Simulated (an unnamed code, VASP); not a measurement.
# P (twisted blue phosphorene bilayer, 87.80 deg): VASP beside the unnamed code, part 2 of 2

Wanted: the spread between two codes on one cell, functional and k mesh. The cell is taken from a series of runs on this material, whose earlier steps may have relaxed, scaled, displaced or heated it; both programs get it as it stands.

VASP 6.6.1 and the unnamed code.

So far: The starting structure; VASP: single point, PBE with D3(BJ), pair 1; the unnamed code: single point, PBE with D3(BJ), pair 1; Side by side.

## 5. VASP: single point, PBE with D3(BJ), pair 2

Level of this step: PBE with D3(BJ); plane waves and PAW (P) (VASP).

A single point takes one fixed geometry, so differences don't come from the geometry; what else differs is listed under the comparison.

The input, INCAR:

```
SYSTEM = P
PREC = Accurate
ENCUT = 400
EDIFF = 1E-06
NELM = 120
ISMEAR = -1
SIGMA = 0.05
LREAL = Auto
ALGO = Normal
GGA = PE
IVDW = 12
NBANDS = 168
LORBIT = 11
LWAVE = .FALSE.
LCHARG = .FALSE.
ISIF = 2
LASPH = .TRUE.
GGA_COMPAT = .FALSE.
EFERMI = MIDGAP
KPAR = 4
```

The input, POSCAR:

```
P
1.0
   11.8262000000      0.0000000000      0.0000000000
   -5.9131000000     10.2417900000      0.0000000000
    0.0000000000      0.0000000000     17.9600000000
P
52
Direct
    0.1292400000      0.1792900000      0.4016300000
    0.1800700000      0.0508500000      0.3326600000
    0.2036100000      0.4870400000      0.4020700000
    0.2575700000      0.3601200000      0.3336700000
    0.2842700000      0.7973300000      0.4020600000
    0.3338600000      0.6669700000      0.3337100000
    0.3591100000      0.1024000000      0.4021800000
    0.4114800000      0.9758600000      0.3324200000
    0.4370100000      0.4114400000      0.4028200000
    0.4860800000      0.2822600000      0.3330700000
    0.5137800000      0.7167200000      0.4020700000
    0.5650600000      0.5892200000      0.3326800000
    0.5892200000      0.0257200000      0.4026200000
    0.6406600000      0.8975500000      0.3336100000
    0.6672000000      0.3335900000      0.4004700000
    0.7185800000      0.2040300000      0.3329100000
    0.7440100000      0.6416700000      0.4024000000
    0.7968900000      0.5148400000      0.3331500000
    0.8214800000      0.9502100000      0.4016200000
    0.8712900000      0.8206100000      0.3327500000
    0.8982800000      0.2568600000      0.4021300000
    0.9499900000      0.1294800000      0.3326300000
    0.9752300000      0.5637500000      0.4028200000
    0.0250400000      0.4359100000      0.3325400000
    0.0506800000      0.8716100000      0.4017100000
    0.1032700000      0.7433500000      0.3337600000
    0.2565500000      0.8970500000      0.7550700000
    0.2027100000      0.7160900000      0.6867600000
    0.3329000000      0.6665700000      0.7552600000
    0.2833300000      0.4866200000      0.6869700000
    0.5640800000      0.9754200000      0.7563300000
    0.5128300000      0.7966700000      0.6869200000
    0.1791900000      0.1289200000      0.7561900000
    0.1284900000      0.9498500000      0.6870700000
    0.4108100000      0.4354200000      0.7564500000
    0.3582500000      0.2564800000      0.6866900000
    0.6399400000      0.7428200000      0.7551900000
    0.5884100000      0.5632400000      0.6861500000
    0.8704200000      0.0502600000      0.7560700000
    0.8205500000      0.8710000000      0.6870300000
    0.4851500000      0.2033900000      0.7557800000
    0.4361500000      0.0251000000      0.6860400000
    0.7178500000      0.5143100000      0.7558100000
    0.6663300000      0.3331500000      0.6884000000
    0.9491200000      0.8202100000      0.7559400000
    0.8975300000      0.6410400000      0.6865300000
    0.7960100000      0.2816700000      0.7557900000
    0.7430000000      0.1019100000      0.6865700000
    0.0241100000      0.5887100000      0.7562700000
    0.9743100000      0.4109700000      0.6860700000
    0.1023000000      0.3595100000      0.7552200000
    0.0498200000      0.1788000000      0.6871600000
```

The input, KPOINTS:

```
Automatic mesh
0
Gamma
3 3 1
0 0 0
```

The projector-augmented-wave data sets are P (PBE family, release 64).

On the command line:

```sh
$ mpirun -np 8 vasp_std
```

Numbers of over 12 decimals in the logs are rounded to 6 here.

The program printed:

```text
[banner, memory and clock lines left out]
running    8 mpi-ranks, on    1 nodes
[...]
[... a notice as in an earlier step ...]

 LDA part: xc-table for (Slater+PW92), standard interpolation
 POSCAR, INCAR and KPOINTS ok, starting setup
[...]
entering main loop
       N       E                     dE             d eps       ncg     rms          rms(c)
DAV:   1     0.142057393891E+04    0.14206E+04   -0.81573E+04  1680   0.982E+02
DAV:   2    -0.101232165163E+03   -0.15218E+04   -0.14700E+04  2216   0.205E+02
DAV:   3    -0.274738229261E+03   -0.17351E+03   -0.17143E+03  2016   0.720E+01
DAV:   4    -0.281336468964E+03   -0.65982E+01   -0.65467E+01  2336   0.152E+01
[...]
DAV:  18    -0.279102839551E+03   -0.18293E-04   -0.26292E-06  1352   0.215E-03    0.330E-03
DAV:  19    -0.279102840944E+03   -0.13936E-05   -0.20116E-07  1128   0.959E-04    0.160E-03
DAV:  20    -0.279102841340E+03   -0.39529E-06   -0.67379E-08  1104   0.457E-04
   1 F= -.29081413E+03 E0= -.29081413E+03  d E =-.416533E-07
```

Parts of OUTCAR (step 5):

```text
 Edisp (eV)  -11.71129

  Total     -13.32660   -13.32975    -5.80835     0.00015     0.01062    -0.00637
  in kB      -9.81527    -9.81760    -4.27796     0.00011     0.00782    -0.00469
  external pressure =       -7.97 kB  Pullay stress =        0.00 kB

 POSITION                                       TOTAL-FORCE (eV/Angst)
 -----------------------------------------------------------------------------------
      0.46826      1.83625      7.21327        -0.041139      0.009694     -0.026744
      1.82886      0.52080      5.97457        -0.008551      0.007725      0.093484
     -0.47198      4.98816      7.22118         0.066992      0.018784     -0.027397
      0.91665      3.68827      5.99271         0.001250     -0.008211      0.067677
     -1.35286      8.16609      7.22100        -0.018168     -0.067999     -0.031164
      0.00443      6.83097      5.99343        -0.004416     -0.000138      0.065566
      3.64141      1.04876      7.22315         0.003917      0.013620     -0.081468
     -0.90411      9.99455      5.97026         0.001122     -0.015789      0.120481
      2.73528      4.21388      7.23465         0.000120     -0.026228     -0.085465
      4.07945      2.89085      5.98194         0.019413      0.003120      0.073904
      1.83803      7.34050      7.22118        -0.048080      0.048994     -0.026650
      3.19840      6.03467      5.97493        -0.015794      0.007499      0.114385
      6.81615      0.26342      7.23106         0.027380      0.016346     -0.087047
      2.26927      9.19252      5.99164         0.008666      0.004406      0.066300
[...]
-----------------------------------------------------------------------------------
    total drift:                               -0.001455     -0.000789     -0.007426

  FREE ENERGIE OF THE ION-ELECTRON SYSTEM (eV)
  ---------------------------------------------------
  free  energy   TOTEN  =      -290.8141269297 eV

  energy  without entropy=     -290.8141268881  energy(sigma->0) =     -290.81412691

[... 2 parts as in an earlier step ...]

[... 1 further part left out ...]
[key lines of the parts left out:]
E-fermi :   0.0334
```

## 6. The unnamed code: single point, PBE with D3(BJ), pair 2

The same cell, functional, mesh and smearing now go to the unnamed code, which takes its cutoff from its data sets.

The cell is taken from a series of runs on this material, whose earlier steps may have relaxed, scaled, displaced or heated it; both programs get it as it stands.

The input, input.yaml:

```yaml
crystal:
  lattice:
    - [11.8262, 0.0, 0.0]
    - [-5.9131, 10.24179, 0.0]
    - [0.0, 0.0, 17.96]
  atoms:
    - { symbol: P, position: [0.12924, 0.17929, 0.40163] }
    - { symbol: P, position: [0.18007, 0.05085, 0.33266] }
    - { symbol: P, position: [0.20361, 0.48704, 0.40207] }
    - { symbol: P, position: [0.25757, 0.36012, 0.33367] }
    - { symbol: P, position: [0.28427, 0.79733, 0.40206] }
    - { symbol: P, position: [0.33386, 0.66697, 0.33371] }
    - { symbol: P, position: [0.35911, 0.1024, 0.40218] }
    - { symbol: P, position: [0.41148, 0.97586, 0.33242] }
    - { symbol: P, position: [0.43701, 0.41144, 0.40282] }
    - { symbol: P, position: [0.48608, 0.28226, 0.33307] }
    - { symbol: P, position: [0.51378, 0.71672, 0.40207] }
    - { symbol: P, position: [0.56506, 0.58922, 0.33268] }
    - { symbol: P, position: [0.58922, 0.02572, 0.40262] }
    - { symbol: P, position: [0.64066, 0.89755, 0.33361] }
    - { symbol: P, position: [0.6672, 0.33359, 0.40047] }
    - { symbol: P, position: [0.71858, 0.20403, 0.33291] }
    - { symbol: P, position: [0.74401, 0.64167, 0.4024] }
    - { symbol: P, position: [0.79689, 0.51484, 0.33315] }
    - { symbol: P, position: [0.82148, 0.95021, 0.40162] }
    - { symbol: P, position: [0.87129, 0.82061, 0.33275] }
    - { symbol: P, position: [0.89828, 0.25686, 0.40213] }
    - { symbol: P, position: [0.94999, 0.12948, 0.33263] }
    - { symbol: P, position: [0.97523, 0.56375, 0.40282] }
    - { symbol: P, position: [0.02504, 0.43591, 0.33254] }
    - { symbol: P, position: [0.05068, 0.87161, 0.40171] }
    - { symbol: P, position: [0.10327, 0.74335, 0.33376] }
    - { symbol: P, position: [0.25655, 0.89705, 0.75507] }
    - { symbol: P, position: [0.20271, 0.71609, 0.68676] }
    - { symbol: P, position: [0.3329, 0.66657, 0.75526] }
    - { symbol: P, position: [0.28333, 0.48662, 0.68697] }
    - { symbol: P, position: [0.56408, 0.97542, 0.75633] }
    - { symbol: P, position: [0.51283, 0.79667, 0.68692] }
    - { symbol: P, position: [0.17919, 0.12892, 0.75619] }
    - { symbol: P, position: [0.12849, 0.94985, 0.68707] }
    - { symbol: P, position: [0.41081, 0.43542, 0.75645] }
    - { symbol: P, position: [0.35825, 0.25648, 0.68669] }
    - { symbol: P, position: [0.63994, 0.74282, 0.75519] }
    - { symbol: P, position: [0.58841, 0.56324, 0.68615] }
    - { symbol: P, position: [0.87042, 0.05026, 0.75607] }
    - { symbol: P, position: [0.82055, 0.871, 0.68703] }
    - { symbol: P, position: [0.48515, 0.20339, 0.75578] }
    - { symbol: P, position: [0.43615, 0.0251, 0.68604] }
    - { symbol: P, position: [0.71785, 0.51431, 0.75581] }
    - { symbol: P, position: [0.66633, 0.33315, 0.6884] }
    - { symbol: P, position: [0.94912, 0.82021, 0.75594] }
    - { symbol: P, position: [0.89753, 0.64104, 0.68653] }
    - { symbol: P, position: [0.79601, 0.28167, 0.75579] }
    - { symbol: P, position: [0.743, 0.10191, 0.68657] }
    - { symbol: P, position: [0.02411, 0.58871, 0.75627] }
    - { symbol: P, position: [0.97431, 0.41097, 0.68607] }
    - { symbol: P, position: [0.1023, 0.35951, 0.75522] }
    - { symbol: P, position: [0.04982, 0.1788, 0.68716] }
kpoints:
  mp_grid: { grid: [3, 3, 1] }
hamiltonian:
  xc: pbe
  dispersion: d3bj
scf:
  occupations: { method: fermi_dirac, width: 0.05 }
output:
  forces: true
  eigenvalues: true
```

On the command line:

```sh
$ dft run input.yaml --threads 4 --pin off --max-ram 15872MiB --backend cpu --events-out ev --progress --plain --runs-dir out
```

The program printed:

```text
[...]
Crystal: 52 atoms, lattice volume = 2175.341 Å³
Basis set: ecut = 420 eV, 42517 PW (Γ), exchange–correlation on 160×160×250 points (8 copies of the dense FFT grid, shifted against one another)
Bands: 182, of which v1, the nominal top of the filled ones, is band 130 counted from 1 (129 counted from 0)
Symmetry: 1 space group operations
[...]
k-points: 5 of 9 (time reversal used)
[...]
--- Band table (eV; the first three rows and the last of 5) ---
  k-point 0: bands = [... 126 lower, -0.4542, -0.4538, -0.4524, -0.4102, 2.0780, 2.0785, 2.0932, 2.1022, ... 23 higher]
  k-point 1: bands = [... 126 lower, -0.5736, -0.5181, -0.4607, -0.4273, 1.4176, 1.4191, 1.7886, 1.7889, ... 23 higher]
  k-point 2: bands = [... 126 lower, -0.5733, -0.5185, -0.4609, -0.4268, 1.4175, 1.4190, 1.7887, 1.7889, ... 23 higher]
  k-point 4: bands = [... 126 lower, -0.5740, -0.5182, -0.4614, -0.4269, 1.4176, 1.4191, 1.7887, 1.7888, ... 23 higher]
[key lines of the parts left out:]
SCF converged after 9 iterations
Free energy (F): -39306.153777 eV
Fermi energy:    0.499919 eV
```

The job ended after 73 s (4 threads of Arm Neoverse V1, shared host; peak memory 6.5 GiB).

## 7. Side by side

Both answers:

| quantity | unnamed code | VASP | difference |
| --- | --- | --- | --- |
| gap on the k mesh (eV) | 1.828 | 1.871 | -0.043 |

Forces on 10 of the 52 atoms, those with the largest forces and the largest differences (eV/Å; atoms numbered as in POSCAR):

| atom | unnamed code x, y, z | VASP x, y, z |
| --- | --- | --- |
| P8 | 0.001, -0.015, 0.033 | 0.001, -0.016, 0.120 |
| P9 | 0.000, -0.026, 0.002 | 0.000, -0.026, -0.085 |
| P12 | -0.015, 0.007, 0.027 | -0.016, 0.007, 0.114 |
| P13 | 0.027, 0.017, 0.000 | 0.027, 0.016, -0.087 |
| P15 | -0.003, 0.001, 0.129 | -0.004, 0.001, 0.046 |
| P23 | -0.028, 0.015, 0.000 | -0.028, 0.015, -0.088 |
| P31 | 0.001, -0.016, -0.030 | 0.000, -0.017, -0.117 |
| P35 | -0.015, 0.005, -0.029 | -0.016, 0.006, -0.116 |
| P44 | -0.002, -0.001, -0.130 | -0.002, -0.001, -0.046 |
| P49 | 0.010, 0.007, -0.029 | 0.011, 0.007, -0.116 |

The forces differ by 49 meV/Å r.m.s., which is 104.0 % of the r.m.s. force of 0.047 eV/Å (both taken over all components). A gap on the mesh is an upper bound, since the band edges may lie between its points. Where the cell holds vacuum, a pressure given here is an average over it and none of the material.

## 8. What came out

- r.m.s. force difference (single point, PBE with D3(BJ), pair 1): 49 meV/Å
- difference in gap on the k mesh (single point, PBE with D3(BJ), pair 1): -0.043 eV
- r.m.s. force difference (single point, PBE with D3(BJ), pair 2): 49 meV/Å
- difference in gap on the k mesh (single point, PBE with D3(BJ), pair 2): -0.043 eV

In words: The r.m.s. force difference is 49 meV/Å (single point, PBE with D3(BJ), pair 1), beyond the 12 meV/Å picked in this series as the mark of a large difference. What causes the difference of the single point, PBE with D3(BJ), pair 1 pair stays open here. What causes the difference of the single point, PBE with D3(BJ), pair 2 pair stays open here. How closely two codes agree says nothing of how well the functional describes the real material.

[Lines on the potential files, build, host, timing and source positions are cut from VASP's logs without a mark.]

[Logs are printed without paths, hosts, clocks, repeated set-up lines and the standing remarks that a program may print on its own settings, such as how far it seeks lower states.]

[Hosts, paths, dates, database ids (printed as entryN), source tags and the programs' standing remarks are cut or masked in the printed files.]

[VASP runs that did not converge can be left out without a line of their own.]
